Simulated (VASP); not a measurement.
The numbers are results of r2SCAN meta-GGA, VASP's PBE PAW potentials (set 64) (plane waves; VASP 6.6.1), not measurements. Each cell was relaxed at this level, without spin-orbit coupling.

### Question
Which of these comes out without a gap?
(A) RuAl, Pm-3m (221)
(B) YN, Fm-3m (225)
(C) SiO2, P4_12_12 (92)
(D) PbO, P4/nmm (129)

### Answer
A, RuAl, Pm-3m (221). The others have gaps of 0.60 eV (YN, Fm-3m (225)), 1.77 eV (PbO, P4/nmm (129)), 6.35 eV (SiO2, P4_12_12 (92)).
